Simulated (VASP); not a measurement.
# H10CO6 in VASP: notebook

Runs on H10CO6. Level: PBE+D3(BJ). Tasks: single point, molecular dynamics.

Everything below comes from runs of VASP 6.6.1. Logs are shortened: lines on timing, memory, paths and dates and some standing lists are left out, and cuts for length are marked.

### Step 1. The cell of the first run

The cell holds a disordered packing, 17 atoms: a = 5.481 Å, b = 5.481 Å, c = 5.481 Å, α = 90.00°, β = 90.00°, γ = 90.00°.

### Step 2. Single point, PBE+D3(BJ)

Contents of INCAR:

```
SYSTEM = H10CO6
  PREC = Accurate
  ENCUT = 520
  EDIFF = 1E-6
  ISMEAR = -1
  SIGMA = 0.02
  LREAL = Auto
  LASPH = .True.
  NELM = 80
  ALGO = Normal
  ISIF = 2
  LWAVE = .False.
  LCHARG = .False.
  GGA = PE
  IVDW = 12
  NBANDS = 39
```

Contents of KPOINTS:

```
Automatic mesh
0
Gamma
  1 1 1
  0 0 0
```

Contents of POSCAR:

```
H10CO6
1.0
    5.4814800000      0.0000000000      0.0000000000
    0.0000000000      5.4814800000      0.0000000000
    0.0000000000      0.0000000000      5.4814800000
O H C
6 10 1
Direct
   -0.0666608288      1.1977057291     -0.0127702737
    0.8834110496      0.7554711501      0.6593474755
    0.1229959792      0.8697286134      0.2904507542
    0.4560264746      0.9178360589      0.8373650912
    0.2895021053      0.4891926998      0.0717689383
    0.5602683947      0.2298284405      0.2487102024
    0.1014324598      1.1773645074     -0.1098061108
    0.0299554135      0.9624043142      0.1377912535
    0.8370731992      0.5942190795      0.7184738428
    0.7247677635      0.8527259061      0.7211008706
    0.1833446441      0.6509373381      0.1340878741
   -0.0112378409      0.8548786094      0.4146143012
    0.2919649438      0.9397097134      0.7613637193
    0.4871129695      1.0287367645      0.9632982333
    0.0093222998      0.3025460277      0.0900486730
    0.4652940447      0.5634244766      0.4109838949
    0.4524690412      0.4257244394      0.2549129067
```

Potentials or basis: VASP PAW PBE potentials, release 64 (O, H, C).

Launch:

```
$ cat potpaw_PBE.64/O/POTCAR potpaw_PBE.64/H/POTCAR potpaw_PBE.64/C/POTCAR > POTCAR
$ mpirun -np 1 vasp_gam > vasp.out
```

OUTCAR:

```text
SYSTEM = H10CO6
   PREC = Accurate
   ENCUT = 520
   EDIFF = 1E-6
   ISMEAR = -1
   LREAL = Auto
   LASPH = .True.
   NELM = 80
   ISIF = 2
   GGA = PE
   IVDW = 12
 IVDW          = 12

 ion  position               nearest neighbor table
   1  0.933  0.198  0.987-  15 0.91   7 1.07
   2  0.883  0.755  0.659-   9 0.98  10 1.07
   3  0.123  0.870  0.290-  12 1.01   8 1.10
   4  0.456  0.918  0.837-  14 0.94  13 1.00
   5  0.290  0.489  0.072-  11 1.11  17 1.39
   6  0.560  0.230  0.249-  17 1.23
   7  0.101  0.177  0.890-   1 1.07
   8  0.030  0.962  0.138-   3 1.10
   9  0.837  0.594  0.718-   2 0.98
  10  0.725  0.853  0.721-   2 1.07
  11  0.183  0.651  0.134-   5 1.11
  12  0.989  0.855  0.415-   3 1.01
  13  0.292  0.940  0.761-   4 1.00
  14  0.487  0.029  0.963-   4 0.94
  15  0.009  0.303  0.090-   1 0.91
  16  0.465  0.563  0.411-  17 1.14
  17  0.452  0.426  0.255-  16 1.14   6 1.23   5 1.39

  LATTYP: Found a simple cubic cell.
 ALAT       =     5.4814800000

  Lattice vectors:

 A1 = (   5.4814800000,   0.0000000000,   0.0000000000)
 A2 = (   0.0000000000,   5.4814800000,   0.0000000000)
 A3 = (   0.0000000000,   0.0000000000,   5.4814800000)

Analysis of symmetry for initial positions (statically):
=====================================================================
 Subroutine PRICEL returns:
 Original cell was already a primitive cell.

 Routine SETGRP: Setting up the symmetry group for a
 simple cubic supercell.

 Subroutine GETGRP returns: Found  1 space group operations
 (whereof  1 operations were pure point group operations)
 out of a pool of 48 trial point group operations.

The static configuration has the point symmetry C_1 .

Analysis of symmetry for dynamics (positions and initial velocities):
=====================================================================
 Subroutine PRICEL returns:
 Original cell was already a primitive cell.

 Routine SETGRP: Setting up the symmetry group for a
 simple cubic supercell.

 Subroutine GETGRP returns: Found  1 space group operations
 (whereof  1 operations were pure point group operations)
 out of a pool of 48 trial point group operations.

The dynamic configuration has the point symmetry C_1 .

 Subroutine INISYM returns: Found  1 space group operations
 (whereof  1 operations are pure point group operations),
 and found     1 'primitive' translations

----------------------------------------------------------------------------------------

                                     Primitive cell

  volume of cell :     164.7000

  direct lattice vectors                    reciprocal lattice vectors
     5.481480000  0.000000000  0.000000000     0.182432482  0.000000000  0.000000000
     0.000000000  5.481480000  0.000000000     0.000000000  0.182432482  0.000000000
     0.000000000  0.000000000  5.481480000     0.000000000  0.000000000  0.182432482

  length of vectors
     5.481480000  5.481480000  5.481480000     0.182432482  0.182432482  0.182432482

  position of ions in fractional coordinates (direct lattice)
     0.933339171  0.197705729  0.987229726
     0.883411050  0.755471150  0.659347475
     0.122995979  0.869728613  0.290450754
     0.456026475  0.917836059  0.837365091
     0.289502105  0.489192700  0.071768938
     0.560268395  0.229828441  0.248710202
[... 9 lines left out ...]
     0.465294045  0.563424477  0.410983895
     0.452469041  0.425724439  0.254912907

  ion indices of the primitive-cell ions
   primitive index   ion index
                 1           1
                 2           2
                 3           3
                 4           4
                 5           5
                 6           6
[... 9 lines left out ...]
                16          16
                17          17

----------------------------------------------------------------------------------------

 KPOINTS: Automatic mesh

Automatic generation of k-mesh.
 Grid dimensions read from file:
 generate k-points for:    1    1    1

 Generating k-lattice:

  Cartesian coordinates                     Fractional coordinates (reciprocal lattice)
     0.182432482  0.000000000  0.000000000     1.000000000  0.000000000  0.000000000
     0.000000000  0.182432482  0.000000000     0.000000000  1.000000000  0.000000000
     0.000000000  0.000000000  0.182432482     0.000000000  0.000000000  1.000000000

  Length of vectors
     0.182432482  0.182432482  0.182432482

  Shift w.r.t. Gamma in fractional coordinates (k-lattice)
     0.000000000  0.000000000  0.000000000

 Subroutine IBZKPT returns following result:
 ===========================================

 Found      1 irreducible k-points:

 Following reciprocal coordinates:
            Coordinates               Weight
  0.000000  0.000000  0.000000      1.000000
   k-points           NKPTS =      1   k-points in BZ     NKDIM =      1   number of bands    NBANDS=     39
   number of dos      NEDOS =    301   number of ions     NIONS =     17
   total plane-waves  NPLWV =  74088
   dimension x,y,z NGX =    42 NGY =   42 NGZ =   42
   dimension x,y,z NGXF=    84 NGYF=   84 NGZF=   84
   ions per type =               6  10   1
   NGX,Y,Z   is equivalent  to a cutoff of  12.74, 12.74, 12.74 a.u.
   NGXF,Y,Z  is equivalent  to a cutoff of  25.48, 25.48, 25.48 a.u.
 SYSTEM =  H10CO6
   PREC   = accura    normal or accurate (medium, high low for compatibility)
   ISTART =      0    job   : 0-new  1-cont  2-samecut
   ICHARG =      2    charge: 1-file 2-atom 10-const
   ISPIN  =      1    spin polarized calculation?
   LNONCOLLINEAR =      F non collinear calculations
   LSORBIT =      F    spin-orbit coupling
   LASPH  =      T    aspherical Exc in radial PAW
   ENCUT  =  520.0 eV  38.22 Ry    6.18 a.u.  10.19 10.19 10.19*2*pi/ulx,y,z
   NELM   =     80;   NELMIN=  2; NELMDL= -5     # of ELM steps
   EDIFF  = 0.1E-05   stopping-criterion for ELM
   LREAL  =      T    real-space projection
   EDIFFG = 0.1E-04   stopping-criterion for IOM
   NSW    =      0    number of steps for IOM
   IBRION =     -1    ionic relax: 0-MD 1-quasi-New 2-CG
   NFREE  =      0    steps in history (QN), initial steepest desc. (CG)
   ISIF   =      2    stress and relaxation
   ISYM   =      2    0-nonsym 1-usesym 2-fastsym
   POTIM  = 0.5000    time-step for ionic-motion
   TEBEG  =    0.0;   TEEND  =   0.0 temperature during run
   PSTRESS=    0.0 pullay stress
   NELECT =      50.0000    total number of electrons
   NUPDOWN=      -1.0000    fix difference up-down
   EMIN   =  10.00;   EMAX   =-10.00  energy-range for DOS
   EFERMI =   0.00;   METHOD = LEGACY
   ISMEAR =    -1;   SIGMA  =   0.02  broadening in eV -4-tet -1-fermi 0-gaus
   EFERMI_NEDOS =   21; number of points for ismear=-14 and -15
   IALGO  =     38    algorithm
   IMIX   =      4    mixing-type and parameters
     AMIX     =   0.40;   BMIX     =  1.00
     AMIX_MAG =   1.60;   BMIX_MAG =  1.00
  volume/ion in A,a.u.               =       9.69        65.38
  Fermi-wavevector in a.u.,A,eV,Ry     =   1.100273  2.079214 16.471213  1.210600
  Thomas-Fermi vector in A             =   2.236681
   LORBIT       =      0    0 simple, 1 ext, 2 COOP (PROOUT), +10 PAW based schemes
   GGA     = PE    functional components
   LHFCALC =     F    Hartree Fock is set to
   AEXX    =    0.0000 exact exchange contribution
   IVDW    =    12    specifies the selected vdW correction
   LEPSILON=     F    determine dielectric tensor
   LRPA    =     F    only Hartree local field effects (RPA)
 non-spin polarized calculation
  energy-cutoff  :      520.00
  volume of cell :      164.70
 maximum number of plane-waves:      2193
 NGX is ok and might be reduce to    42
   NGX = 21   NGY = 21   NGZ = 21

 number of electron      50.0000003 magnetization

 Free energy of the ion-electron system (eV)
  ---------------------------------------------------
  ext. energy  EPLUGINS =         0.00000000
  ---------------------------------------------------
  free energy    TOTEN  =       -86.95377839 eV

  energy without entropy =      -86.95377839  energy(sigma->0) =      -86.95377839

 E-fermi :  -2.5261     XC(G=0):  -7.3215

 val. band max:       -3.0033293231   @ k =   0.0000   0.0000   0.0000
 cond. band min:       1.9528118126   @ k =   0.0000   0.0000   0.0000
 fundamental gap:      4.9561411357
 Fermi energy:        -2.5261434262

 k-point     1 :       0.0000    0.0000    0.0000
  band No.  band energies     occupation
      1     -23.3609      2.00000
      2     -22.3773      2.00000
      3     -21.8017      2.00000
      4     -21.3238      2.00000
      5     -21.1536      2.00000
      6     -20.3275      2.00000
[... 29 lines left out ...]
     36       8.4936      0.00000
     37       8.5633      0.00000
 [bands above 37 left out]

------------------------ aborting loop because EDIFF is reached ----------------------------------------

 Edisp (eV)   -0.70777

 E8    (eV) :    -0.1518

  FORCE on cell =-STRESS in cart. coord.  units (eV):
  Direction    XX          YY          ZZ          XY          YZ          ZX
  --------------------------------------------------------------------------------------
  -------------------------------------------------------------------------------------
  Total      -5.37128     1.28272    -0.58554     4.85607     2.30076    -0.84757
  in kB     -52.25107    12.47808    -5.69607    47.23919    22.38148    -8.24500
  external pressure =      -15.16 kB  Pullay stress =        0.00 kB

 VOLUME and BASIS-vectors are now :
 -----------------------------------------------------------------------------
  energy-cutoff  :      520.00
  volume of cell :      164.70
      direct lattice vectors                 reciprocal lattice vectors
     5.481480000  0.000000000  0.000000000     0.182432482  0.000000000  0.000000000
     0.000000000  5.481480000  0.000000000     0.000000000  0.182432482  0.000000000
     0.000000000  0.000000000  5.481480000     0.000000000  0.000000000  0.182432482

 POSITION                                       TOTAL-FORCE (eV/Angst)
 -----------------------------------------------------------------------------------
      5.11608      1.08372      5.41148         1.322139     -3.450631     -4.908155
      4.84240      4.14110      3.61420        -2.459451      0.904291      1.491038
      0.67420      4.76740      1.59210        -1.502065      0.957968     -2.859117
      2.49970      5.03110      4.59000        -1.078521     -1.502532     -2.594963
      1.58690      2.68150      0.39340         0.534653      0.711619      1.823451
      3.07110      1.25980      1.36330        -0.237635      0.812248      0.350960
[... 9 lines left out ...]
      2.55050      3.08840      2.25280        -0.010767     -0.468590     -0.659172
      2.48020      2.33360      1.39730        -1.256767      0.005305     -0.848107
 -----------------------------------------------------------------------------------
    total drift:                               -0.012257      0.003571     -0.001879

  FREE ENERGIE OF THE ION-ELECTRON SYSTEM (eV)
  ---------------------------------------------------
  free  energy   TOTEN  =       -87.6615436343 eV

  energy  without entropy=      -87.6615436343  energy(sigma->0) =      -87.66154363
```

It took 42 s on 1 thread of Intel Xeon 8259CL, shared host; peak memory 0.23 GiB.

Results:

```yaml
Free_energy: -87.6615 eV
Pressure: -1.5 GPa
Largest_force: 6.144 eV/Å
Dispersion_energy_per_atom: -0.042 eV
```

Forces in eV/Å, atoms in the order of the input:
```
O    1.322 -3.451 -4.908
O   -2.459  0.904  1.491
O   -1.502  0.958 -2.859
O   -1.079 -1.503 -2.595
O    0.535  0.712  1.823
O   -0.238  0.812  0.351
H   -2.798  0.267  0.742
H    1.045 -0.707  2.351
H    0.361 -0.178 -0.209
H    1.501 -0.940 -0.803
H    1.333 -0.670  0.421
H    0.438 -0.640 -0.130
H    1.278 -0.256  0.403
H    0.206  1.945  2.080
H    1.325  3.209  3.350
H   -0.011 -0.469 -0.659
C   -1.257  0.005 -0.848
```

Stress tensor (GPa, compression positive):
```
-5.23  4.72 -0.82
 4.72  1.25  2.24
-0.82  2.24 -0.57
```

Caveat: the k points lie up to 1.15 Å⁻¹ apart; the atoms stand as in a frame of molecular dynamics.

[end of part 1 of 2]
